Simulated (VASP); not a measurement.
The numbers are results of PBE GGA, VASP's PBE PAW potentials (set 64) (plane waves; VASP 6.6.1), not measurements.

VASP ran on this input.

INCAR:
```
SYSTEM = Pb(111) slab
PREC = Normal
ENCUT = 400
EDIFF = 1E-6
NELM = 100
ALGO = Normal
LREAL = .FALSE.
LASPH = .TRUE.
ISMEAR = 1
SIGMA = 0.1
GGA = PE
LMAXMIX = 4
LWAVE = .FALSE.
LCHARG = .FALSE.
NELMIN = 4
LDIPOL = .TRUE.
IDIPOL = 3
DIPOL = 0.5 0.5 0.5
LVHAR = .TRUE.
LORBIT = 11
```

KPOINTS:
```
Automatic mesh
0
Gamma
9 9 1
0 0 0
```

### POSCAR
```
Pb(111) slab
1
    3.5561336455     0.0000000000     0.0000000000
   -1.7780663148     3.0797021456     0.0000000000
    0.0000000000     0.0000000000    29.7576462130
Pb
5
Direct
  0.6666670000   0.3333330000   0.3071130909
  0.3333330000   0.6666670000   0.3994470843
  0.0000000000   0.0000000000   0.5000000000
  0.6666670000   0.3333330000   0.6005529157
  0.3333330000   0.6666670000   0.6928869091
```

POTCAR, in this order: Pb_d (PBE.64 set). Program: vasp_std. Read from the step before: WAVECAR.

**Question.** What will the output report for the number of irreducible k-points (NKPTS), largest plane-wave count, number of space-group operations, FFT grid (NGX, NGY, NGZ)?

**Answer.** 
```yaml
number of irreducible k-points (NKPTS): 12
largest_plane_wave_count: 5942
number_of_space_group_operations: 12
FFT grid (NGX, NGY, NGZ): 18 × 18 × 150
```

The cell is a thin slab with vacuum, built from Pb (fcc): (111) face.
